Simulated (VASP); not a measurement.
The input below asks for the HSE06 screened hybrid with D3 dispersion (Becke-Johnson damping), VASP's PBE PAW potentials (set 64) (plane waves; VASP 6.6.1).

A VASP calculation is set up with these files.

**KPOINTS**
```
Automatic mesh
0
Gamma
4 4 4
0 0 0
```

INCAR:
```
AEXX = 0.25
ALGO = Normal
EDIFF = 1E-6
ENCUT = 400
GGA = PE
HFSCREEN = 0.2
ISIF = 2
ISMEAR = 0
ISYM = 3
IVDW = 12
LASPH = T
LCHARG = F
LHFCALC = T
LMAXMIX = 4
LREAL = F
LWAVE = F
NELM = 100
PREC = Accurate
PRECFOCK = Fast
SIGMA = 0.02
SYSTEM = BaF2
```

POSCAR:
```
BaF2
4.4022560
  0.0000000000   0.7071067653   0.7071067653
  0.7071067653   0.0000000000   0.7071067653
  0.7071067653   0.7071067653   0.0000000000
Ba F
1 2
direct
 -0.0009050000   0.0037870000  -0.0077940000
  0.2541120000   0.2452820000   0.2555250000
  0.7467930000   0.7509310000   0.7522690000
```

POTCAR, in this order: Ba_sv F (PBE.64 set). Program: vasp_std.

Output of the run:

### stdout
```
 POSCAR found type information on POSCAR BaF
 POSCAR found :  2 types and       3 ions
 Reading from existing POTCAR
 Reading from existing POTCAR

 -----------------------------------------------------------------------------
|                                                                             |
|     EEEEEEE  RRRRRR   RRRRRR   OOOOOOO  RRRRRR      ###     ###     ###     |
|     E        R     R  R     R  O     O  R     R     ###     ###     ###     |
|     E        R     R  R     R  O     O  R     R     ###     ###     ###     |
|     EEEEE    RRRRRR   RRRRRR   O     O  RRRRRR       #       #       #      |
|     E        R   R    R   R    O     O  R   R                               |
|     E        R    R   R    R   O     O  R    R      ###     ###     ###     |
|     EEEEEEE  R     R  R     R  OOOOOOO  R     R     ###     ###     ###     |
|                                                                             |
|     Unsupported xc functional, please specify VDW_S6, VDW_S8, VDW_A1        |
|     and VDW_A2 in the INCAR file.                                           |
|                                                                             |
|       ---->  I REFUSE TO CONTINUE WITH THIS SICK JOB ... BYE!!! <----       |
|                                                                             |
 -----------------------------------------------------------------------------
```

VASP stops with an error: Unsupported xc functional, please specify VDW_S6, VDW_S8, VDW_A1 and VDW_A2 in the INCAR file. ----> I REFUSE TO CONTINUE WITH THIS SICK JOB ... BYE!!! <----

The structure comes from a computed database's BaF2 entry; how it stands against other phases isn't given here. The cell was not relaxed at this level, atoms are displaced from their ideal sites. The run stopped before the first SCF step, so it gives no energy, forces or gap. The run is one of a series of settings (AEXX = 0.25, HFSCREEN = 0.2, ISYM = 3, IVDW = 12, LHFCALC = .TRUE., PRECFOCK = Fast, KPOINTS 4×4×4 Γ-centred mesh against the base run), some of them coarse on purpose.
